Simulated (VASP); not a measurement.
Consider the following.

```
ZrCl2
1.0
    1.70027     0.98165     6.66459
   -1.70027     0.98165     6.66459
    0.00000    -1.96330     6.66459
Zr Cl
1 2
Direct
  0.00007   0.00007   0.00007
  0.41913   0.41913   0.41913
  0.24769   0.24769   0.24769
```

Calculation: r2SCAN meta-GGA, VASP's PBE PAW potentials (set 64) (plane waves; VASP). Settings: 400 eV cut-off, 9×9×9 Γ-centred mesh, tetrahedra with Blöchl corrections, potentials Zr_sv Cl.

Problem. Give the energies of bands 7 to 16 at the high-symmetry points, in eV from the valence-band maximum.

Solution. 
```csv
band,Γ,T,H2,L,S0,F
7,-7.76,-7.08,-7.07,-7.60,-7.07,-7.51
8,-4.83,-5.91,-6.78,-6.96,-6.76,-7.07
9,-4.76,-4.80,-6.33,-6.42,-6.36,-6.20
10,-4.76,-4.80,-6.19,-5.56,-6.19,-5.52
11,-4.56,-4.51,-5.90,-5.24,-5.87,-5.47
12,-4.56,-4.51,-5.44,-4.77,-5.46,-4.89
13,-0.69,-0.27,-0.02,-1.07,0.00,-1.06
14,1.37,1.33,2.25,2.79,2.26,2.60
15,1.37,1.33,2.65,3.13,2.64,3.19
16,2.35,2.38,3.20,3.32,3.17,3.48
```

The gap is indirect, 1.04 eV, from the valence maximum at (-0.33, 0.33, 0.00) to the conduction minimum at (-0.11, 0.11, 0.00).

The structure comes from a computed database's ZrCl2 entry (R3m); how it stands against other phases isn't given here. It was relaxed first.
